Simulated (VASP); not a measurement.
Output of a VASP run:

File OSZICAR:
```
       N       E                     dE             d eps       ncg     rms          rms(c)
DAV:   1     0.158653417914E+03    0.15865E+03   -0.11258E+04   320   0.129E+03
DAV:   2     0.245380421643E+01   -0.15620E+03   -0.15506E+03   352   0.346E+02
DAV:   3    -0.105490783876E+02   -0.13003E+02   -0.12983E+02   592   0.798E+01
DAV:   4    -0.108489634934E+02   -0.29989E+00   -0.29978E+00   448   0.114E+01
DAV:   5    -0.108616840668E+02   -0.12721E-01   -0.12720E-01   520   0.143E+00    0.526E+00
DAV:   6    -0.948045879262E+01    0.13812E+01   -0.41990E+00   392   0.871E+00    0.466E+00
DAV:   7    -0.939977405769E+01    0.80685E-01   -0.11079E+00   400   0.387E+00    0.366E+00
DAV:   8    -0.941702104971E+01   -0.17247E-01   -0.22946E-01   376   0.211E+00    0.522E-01
DAV:   9    -0.941159599340E+01    0.54251E-02   -0.68038E-02   424   0.912E-01    0.488E-01
DAV:  10    -0.941671640451E+01   -0.51204E-02   -0.73844E-03   352   0.411E-01    0.150E-01
DAV:  11    -0.941710137049E+01   -0.38497E-03   -0.25524E-03   440   0.186E-01    0.453E-02
DAV:  12    -0.941735545033E+01   -0.25408E-03   -0.97840E-04   360   0.118E-01    0.614E-02
DAV:  13    -0.941734155530E+01    0.13895E-04   -0.10718E-04   448   0.348E-02    0.157E-02
DAV:  14    -0.941734154483E+01    0.10473E-07   -0.52307E-06   296   0.903E-03
   1 F= -.97066717E+01 E0= -.97066717E+01  d E =-.970667E+01
```

**OUTCAR**
```
------------------------ aborting loop because EDIFF is reached ----------------------------------------
  Edisp (eV):   -0.28933
  FORCE on cell =-STRESS in cart. coord.  units (eV):
  Direction    XX          YY          ZZ          XY          YZ          ZX
  --------------------------------------------------------------------------------------
  Total      -0.02171    -0.02171    -0.02171     0.00000     0.00000     0.00000
  in kB      -0.34199    -0.34199    -0.34199     0.00000     0.00000     0.00000
  external pressure =       -0.34 kB  Pullay stress =        0.00 kB
  volume of cell :      101.72
      direct lattice vectors                 reciprocal lattice vectors
     0.000000000  3.705000000  3.705000000    -0.134952767  0.134952767  0.134952767
     3.705000000  0.000000000  3.705000000     0.134952767 -0.134952767  0.134952767
     3.705000000  3.705000000  0.000000000     0.134952767  0.134952767 -0.134952767
  FREE ENERGIE OF THE ION-ELECTRON SYSTEM (eV)
  ---------------------------------------------------
  free  energy   TOTEN  =        -9.7066716712 eV

  energy  without entropy=       -9.7066716712  energy(sigma->0) =       -9.70667167

 reached required accuracy - stopping structural energy minimisation
```
(Selected blocks of OUTCAR.)

**POSCAR**
```
K2S
1
    0.0000000000     3.7050000000     3.7050000000
    3.7050000000     0.0000000000     3.7050000000
    3.7050000000     3.7050000000     0.0000000000
K S
2 1
Direct
  0.2500000000   0.2500000000   0.2500000000
  0.7500000000   0.7500000000   0.7500000000
  0.0000000000   0.0000000000   0.0000000000
```

Problem. Reconstruct the remaining input files.

Solution. One answer among several that fit: the input of the run itself, PBE GGA with D4 dispersion, plane waves, VASP's PBE PAW potentials (set 64).

### INCAR
```
ENCUT  =  520
EDIFFG  =  -0.02
LREAL  =  F   ! projection in real space or not
PREC  =  Accurate
GGA  =  PE
LWAVE  =  F
NSW  =  60   ! most ionic steps
ALGO  =  Normal   ! blocked Davidson
SYSTEM  =  K2S
ISIF  =  3
LCHARG  =  F
EDIFF  =  1E-6
IBRION  =  2
ISMEAR  =  0
LASPH  =  T
NELM  =  100   ! most electronic steps
SIGMA  =  0.05   ! width (eV)
IVDW  =  13   ! D4
```

File KPOINTS:
```
kpoints
0
Gamma
  5 5 5
0 0 0
```

POTCAR, in this order: K_sv S (PBE.64 set). Program: vasp_std.

The compound is K2S in the antifluorite structure. The cell was not relaxed at this level. The start is the result of an earlier pass.
